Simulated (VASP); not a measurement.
Output of a VASP run:

OSZICAR:
```
...
DAV:  10    -0.407191193993E+02    0.99508E-04   -0.18055E-02  1400   0.106E+00    0.954E-02
DAV:  11    -0.407190443521E+02    0.75047E-04   -0.13351E-03  1424   0.250E-01    0.402E-02
DAV:  12    -0.407190679707E+02   -0.23619E-04   -0.13228E-04  1584   0.875E-02    0.190E-02
DAV:  13    -0.407190753597E+02   -0.73890E-05   -0.10349E-05  1456   0.277E-02    0.541E-03
DAV:  14    -0.407190750214E+02    0.33830E-06   -0.22450E-06  1104   0.130E-02
   1 F= -.40719075E+02 E0= -.40719075E+02  d E =-.407191E+02
       N       E                     dE             d eps       ncg     rms          rms(c)
DAV:   1    -0.437917386466E+02   -0.30727E+01   -0.10786E+02   976   0.105E+02    0.144E+01
DAV:   2    -0.411487955396E+02    0.26429E+01   -0.85160E+00  1240   0.260E+01    0.578E+00
DAV:   3    -0.405022363217E+02    0.64656E+00   -0.28057E+00  1624   0.144E+01    0.228E+00
DAV:   4    -0.405366400708E+02   -0.34404E-01   -0.21293E-01  1416   0.231E+00    0.150E+00
DAV:   5    -0.405643971349E+02   -0.27757E-01   -0.36768E-02  1720   0.919E-01    0.911E-01
DAV:   6    -0.405798004660E+02   -0.15403E-01   -0.27893E-02  1648   0.845E-01    0.104E-01
DAV:   7    -0.405800104481E+02   -0.20998E-03   -0.13470E-03  1320   0.276E-01    0.493E-02
DAV:   8    -0.405800213833E+02   -0.10935E-04   -0.14273E-04  1688   0.806E-02    0.276E-02
DAV:   9    -0.405800253693E+02   -0.39860E-05   -0.13762E-05  1304   0.344E-02    0.137E-02
DAV:  10    -0.405800241563E+02    0.12129E-05   -0.38621E-06  1168   0.193E-02    0.561E-03
DAV:  11    -0.405800241591E+02   -0.27117E-08   -0.12519E-07   784   0.352E-03
   2 F= -.40580024E+02 E0= -.40580024E+02  d E =0.139051E+00
       N       E                     dE             d eps       ncg     rms          rms(c)
DAV:   1    -0.419059413473E+02   -0.13259E+01   -0.39052E+01  1008   0.640E+01    0.836E+00
DAV:   2    -0.410556671037E+02    0.85027E+00   -0.35274E+00  1344   0.159E+01    0.380E+00
DAV:   3    -0.407930287554E+02    0.26264E+00   -0.75615E-01  1640   0.781E+00    0.176E+00
DAV:   4    -0.407944506436E+02   -0.14219E-02   -0.11681E-01  1528   0.176E+00    0.115E+00
DAV:   5    -0.408035433047E+02   -0.90927E-02   -0.20203E-02  1792   0.699E-01    0.661E-01
DAV:   6    -0.408086784985E+02   -0.51352E-02   -0.18586E-02  1664   0.699E-01    0.128E-01
DAV:   7    -0.408085592339E+02    0.11926E-03   -0.11336E-03  1224   0.222E-01    0.708E-02
DAV:   8    -0.408085747897E+02   -0.15556E-04   -0.16170E-04  1584   0.965E-02    0.225E-02
DAV:   9    -0.408085698044E+02    0.49853E-05   -0.10193E-05  1528   0.244E-02    0.108E-02
DAV:  10    -0.408085704415E+02   -0.63713E-06   -0.28840E-06   944   0.111E-02
   3 F= -.40808570E+02 E0= -.40808570E+02  d E =-.894954E-01
       N       E                     dE             d eps       ncg     rms          rms(c)
DAV:   1    -0.408087869653E+02   -0.21716E-03   -0.63690E-03  1000   0.806E-01    0.104E-01
DAV:   2    -0.408086390242E+02    0.14794E-03   -0.55612E-04  1288   0.203E-01    0.444E-02
DAV:   3    -0.408085980002E+02    0.41024E-04   -0.13407E-04  1664   0.105E-01    0.191E-02
DAV:   4    -0.408085999139E+02   -0.19136E-05   -0.15988E-05  1488   0.205E-02    0.129E-02
DAV:   5    -0.408086023513E+02   -0.24375E-05   -0.17024E-06   880   0.768E-03    0.739E-03
DAV:   6    -0.408086047890E+02   -0.24376E-05   -0.42081E-06  1288   0.892E-03    0.177E-03
DAV:   7    -0.408086047837E+02    0.52723E-08   -0.19049E-07   504   0.331E-03
   4 F= -.40808605E+02 E0= -.40808605E+02  d E =-.895298E-01
```

**OUTCAR**
```
------------------------ aborting loop because EDIFF is reached ----------------------------------------
  FORCE on cell =-STRESS in cart. coord.  units (eV):
  Direction    XX          YY          ZZ          XY          YZ          ZX
  --------------------------------------------------------------------------------------
  Total        0.0013660      0.0013660      0.0013660     -0.0000000     -0.0000000      0.0000000
  in kB        0.0352075      0.0352075      0.0352075     -0.0000000     -0.0000000      0.0000000
  external PRESSURE =       0.0352075 kB  Pullay stress =       0.0000000 kB
  volume of cell :       62.16
      direct lattice vectors                 reciprocal lattice vectors
     3.961359485  0.000000000 -0.000000000     0.252438589 -0.000000000 -0.000000000
     0.000000000  3.961359485 -0.000000000    -0.000000000  0.252438589 -0.000000000
     0.000000000  0.000000000  3.961359485     0.000000000  0.000000000  0.252438589
 POSITION                                       TOTAL-FORCE (eV/Angst)
 -----------------------------------------------------------------------------------
      0.00000      0.00000      0.00000        -0.000000     -0.000000      0.000000
      1.98068      1.98068      1.98068         0.000000      0.000000      0.000000
      1.98068      0.00000      1.98068        -0.000000      0.000000      0.000000
      0.00000      1.98068      1.98068         0.000000      0.000000      0.000000
      1.98068      1.98068     -0.00000        -0.000000     -0.000000      0.000000
 -----------------------------------------------------------------------------------
    total drift:                                0.000000      0.000000      0.000000
  FREE ENERGIE OF THE ION-ELECTRON SYSTEM (eV)
  ---------------------------------------------------
  free  energy   TOTEN  =       -40.8086047837 eV

  energy  without entropy=      -40.8086047837  energy(sigma->0) =      -40.80860478

 reached required accuracy - stopping structural energy minimisation
```
(Selected blocks of OUTCAR.)

### POSCAR
```
KNbO3
1
    4.0216080000     0.0000000000     0.0000000000
    0.0000000000     4.0216080000     0.0000000000
    0.0000000000     0.0000000000     4.0216080000
K Nb O
1 1 3
Direct
  0.0000000000   0.0000000000   0.0000000000
  0.5000000000   0.5000000000   0.5000000000
  0.5000000000   0.0000000000   0.5000000000
  0.0000000000   0.5000000000   0.5000000000
  0.5000000000   0.5000000000   0.0000000000
```

Question: Write an INCAR and KPOINTS that could have produced this output.

Answer: One answer among several that fit: the input of the run itself, PBEsol GGA, plane waves, VASP's PBE PAW potentials (set 64).

INCAR:
```
SYSTEM = KNbO3
PREC = Accurate
ENCUT = 400
EDIFF = 1E-6
NELM = 100
ALGO = Normal
LREAL = .FALSE.
LASPH = .TRUE.
ISMEAR = -1
SIGMA = 0.02
GGA = PS
LMAXMIX = 4
LWAVE = .FALSE.
LCHARG = .FALSE.
ISIF = 3
IBRION = 2
NSW = 50
EDIFFG = -0.01
```

### KPOINTS
```
Automatic
0
G
6 6 6
0 0 0
```

POTCAR, in this order: K_sv Nb_sv O (PBE.64 set). Program: vasp_std.

At this cut-off the stress carries a Pulay error, which pulls relaxed volumes low. Energy and stress use the plane-wave basis of the starting cell.

The structure is a typed KNbO3 crystal (Pm-3m). This run relaxes it. Symmetry was kept, so distortions that lower it aren't found. The run is one of a series of settings (EDIFFG = -0.01, IBRION = 2, ISIF = 3, NSW = 50 against the base run), some of them coarse on purpose.
